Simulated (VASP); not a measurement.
# C4SH4 in VASP: further runs, part 2 of 2

VASP 6.6.1. The steps go on from the part before.

### 4 Single point, RPBE

Input file INCAR:

```
ALGO = Normal
EDIFF = 1E-6
ENCUT = 400
GGA = RP
ISIF = 2
ISMEAR = 0
ISYM = 0
LASPH = True
LCHARG = False
LREAL = False
LWAVE = False
NBANDS = 23
NELM = 80
PREC = Accurate
SIGMA = 0.01
```

Input file KPOINTS:

```
k-points
0
Gamma
  1 1 1
```

Input file POSCAR:

```
H4C4S                                   
1.0
   14.6568420615      0.0000000000      0.0000000000
    0.0000000000     15.1568420615      0.0000000000
    0.0000000000      0.0000000000     15.6568420615
  C               S               H             
     4     1     4
Selective dynamics
Direct
     0.5057938058999980    0.5069026910000005    0.5631214570000012   F   F   F
     0.4586770676254857    0.4510265589835574    0.5049505989263923   T   T   T
     0.4733365633051830    0.4743542444996555    0.4211234438815576   T   T   T
     0.5552553432598213    0.5714943980724055    0.5224175767441773   T   T   T
     0.5442514744483123    0.5640146517398367    0.4136095108973717   T   T   T
     0.5033387435848701    0.4997669342981055    0.6323567003403293   T   T   T
     0.4157047396401132    0.3958463685851026    0.5241017872773449   T   T   T
     0.4463569842203433    0.4437739722744350    0.3636844048469060   T   T   T
     0.5973254357549036    0.6227872390220651    0.5506576808914280   T   T   T
```

Potentials or basis: VASP PAW PBE potentials, release 64 (C, S, H).

Launch:

```bash
cat potpaw_PBE.64/C/POTCAR potpaw_PBE.64/S/POTCAR potpaw_PBE.64/H/POTCAR > POTCAR
mpirun -np 4 vasp_gam > vasp.out
```

OUTCAR:

```text
EDIFF = 1E-6
   ENCUT = 400
   GGA = RP
   ISIF = 2
   ISMEAR = 0
   ISYM = 0
   LASPH = True
   LREAL = False
   NELM = 80
   PREC = Accurate

 ion  position               nearest neighbor table
   1  0.506  0.507  0.563-   6 1.09   4 1.37   2 1.42
   2  0.459  0.451  0.505-   7 1.09   3 1.38   1 1.42
   3  0.473  0.474  0.421-   8 1.09   2 1.38   5 1.71
   4  0.555  0.571  0.522-   9 1.09   1 1.37   5 1.71
   5  0.544  0.564  0.414-   3 1.71   4 1.71
   6  0.503  0.500  0.632-   1 1.09
   7  0.416  0.396  0.524-   2 1.09
   8  0.446  0.444  0.364-   3 1.09
   9  0.597  0.623  0.551-   4 1.09

IMPORTANT INFORMATION: All symmetrisations will be switched off!
NOSYMM: (Re-)initialisation of all symmetry stuff for point group C_1.

----------------------------------------------------------------------------------------

                                     Primitive cell

  volume of cell :    3478.1900

  direct lattice vectors                    reciprocal lattice vectors
    14.656842062  0.000000000  0.000000000     0.068227521  0.000000000  0.000000000
     0.000000000 15.156842062  0.000000000     0.000000000  0.065976804  0.000000000
     0.000000000  0.000000000 15.656842062     0.000000000  0.000000000  0.063869840

  length of vectors
    14.656842062 15.156842062 15.656842062     0.068227521  0.065976804  0.063869840

  position of ions in fractional coordinates (direct lattice)
     0.505793806  0.506902691  0.563121457
     0.458677068  0.451026559  0.504950599
     0.473336563  0.474354244  0.421123444
     0.555255343  0.571494398  0.522417577
     0.544251474  0.564014652  0.413609511
     0.503338744  0.499766934  0.632356700
     0.415704740  0.395846369  0.524101787
     0.446356984  0.443773972  0.363684405
     0.597325436  0.622787239  0.550657681

  ion indices of the primitive-cell ions
   primitive index   ion index
                 1           1
                 2           2
                 3           3
[... 79 lines left out ...]
   GGA     = RP    functional components
   LHFCALC =     F    Hartree Fock is set to
   AEXX    =    0.0000 exact exchange contribution
   IVDW    =     0    specifies the selected vdW correction
   LEPSILON=     F    determine dielectric tensor
   LRPA    =     F    only Hartree local field effects (RPA)
 non-spin polarized calculation
 Gauss-broadening in eV      SIGMA  =   0.01
  energy-cutoff  :      400.00
  volume of cell :     3478.19
 maximum number of plane-waves:     31563
 NGX is ok and might be reduce to    96
   NGX = 47   NGY = 49   NGZ = 51

 number of electron      26.0000000 magnetization

 Free energy of the ion-electron system (eV)
  ---------------------------------------------------
  ext. energy  EPLUGINS =         0.00000000
  ---------------------------------------------------
  free energy    TOTEN  =       -52.98093096 eV

  energy without entropy =      -52.98093096  energy(sigma->0) =      -52.98093096

 E-fermi :  -5.5357     XC(G=0):  -0.4837

 val. band max:       -5.6500834036   @ k =   0.0000   0.0000   0.0000
 cond. band min:      -1.1635708839   @ k =   0.0000   0.0000   0.0000
 fundamental gap:      4.4865125197
 Fermi energy:        -5.5357149296

 k-point     1 :       0.0000    0.0000    0.0000
  band No.  band energies     occupation
      1     -21.8082      2.00000
      2     -18.0713      2.00000
      3     -17.7159      2.00000
      4     -13.7016      2.00000
      5     -13.4370      2.00000
      6     -12.4902      2.00000
[... 16 lines left out ...]
     23       0.6485      0.00000
     24       0.6637      0.00000

------------------------ aborting loop because EDIFF is reached ----------------------------------------

  FORCE on cell =-STRESS in cart. coord.  units (eV):
  Direction    XX          YY          ZZ          XY          YZ          ZX
  --------------------------------------------------------------------------------------
  -------------------------------------------------------------------------------------
  Total       -0.3760088     -0.0428552      0.3130468      0.5884662     -0.0829483     -0.0142868
  in kB       -0.1732030     -0.0197406      0.1442004      0.2710684     -0.0382089     -0.0065810
  external PRESSURE =      -0.0162477 kB  Pullay stress =       0.0000000 kB

 VOLUME and BASIS-vectors are now :
 -----------------------------------------------------------------------------
  energy-cutoff  :      400.00
  volume of cell :     3478.19
      direct lattice vectors                 reciprocal lattice vectors
    14.656842062  0.000000000  0.000000000     0.068227521  0.000000000  0.000000000
     0.000000000 15.156842062  0.000000000     0.000000000  0.065976804  0.000000000
     0.000000000  0.000000000 15.656842062     0.000000000  0.000000000  0.063869840

 POSITION                                       TOTAL-FORCE (eV/Angst)
 -----------------------------------------------------------------------------------
      7.41334      7.68304      8.81670        -0.029012     -0.055740      0.311068
      6.72276      6.83614      7.90593        -0.151047     -0.199137      0.051097
      6.93762      7.18971      6.59346        -0.057891     -0.064091     -0.196905
      8.13829      8.66205      8.17941         0.156959      0.201945      0.038525
      7.97701      8.54868      6.47582         0.104726      0.147416     -0.207601
      7.37736      7.57489      9.90071        -0.001988     -0.003301      0.018016
      6.09292      5.99978      8.20578        -0.027762     -0.036047      0.009936
      6.54218      6.72621      5.69415        -0.018571     -0.022134     -0.030041
      8.75490      9.43949      8.62156         0.024587      0.031091      0.005906
 -----------------------------------------------------------------------------------
    total drift:                               -0.000603     -0.000086     -0.000032

  FREE ENERGIE OF THE ION-ELECTRON SYSTEM (eV)
  ---------------------------------------------------
  free  energy   TOTEN  =       -52.9809309583 eV

  energy  without entropy=      -52.9809309583  energy(sigma->0) =      -52.98093096
```

Run time: 58 s. Hardware: 4 MPI ranks of Intel Xeon Platinum 8559C (Emerald Rapids), shared host; peak memory 0.63 GiB.

What came out:

```yaml
Free_energy: -52.9809 eV
Largest_force: 0.317 eV/Å
Gap_between_the_frontier_levels: 4.49 eV
```

Forces in eV/Å, atoms in the order of the input:
```
C   -0.029 -0.056  0.311
C   -0.151 -0.199  0.051
C   -0.058 -0.064 -0.197
C    0.157  0.202  0.039
S    0.105  0.147 -0.208
H   -0.002 -0.003  0.018
H   -0.028 -0.036  0.010
H   -0.019 -0.022 -0.030
H    0.025  0.031  0.006
```

Caveat: the cutoff is under 1.25 times the usual one of these potentials, so pressure, stress and relaxed cells hold a basis-set (Pulay) error; the PAW data sets were made with another functional, which shifts forces and pressure a little. RPBE gaps usually lie below the measured ones, often by a third to a half.

### 5 The runs side by side

```csv
task,level,cell,atoms held fixed (from 0),gap on the mesh (eV),largest force (eV/Å)
relaxation of the atoms,PBE+D3(BJ),atoms relaxed,[0],4.49,-
single point,PBE,as given,-,4.49,0.05
single point,RPBE,as given,-,4.49,0.32
```

Alike in all rows: potentials or basis VASP PAW PBE potentials, release 64 (C, S, H); no spin polarisation; k mesh 1 × 1 × 1; cutoff (eV) 400; smearing gaussian 0.01 eV.

Caveats: the cutoff is under 1.25 times the usual one of these potentials, so pressure, stress and relaxed cells hold a basis-set (Pulay) error; the PAW data sets were made with another functional, which shifts forces and pressure a little (some runs).

Absolute energies hang on the potentials; compare differences alone.
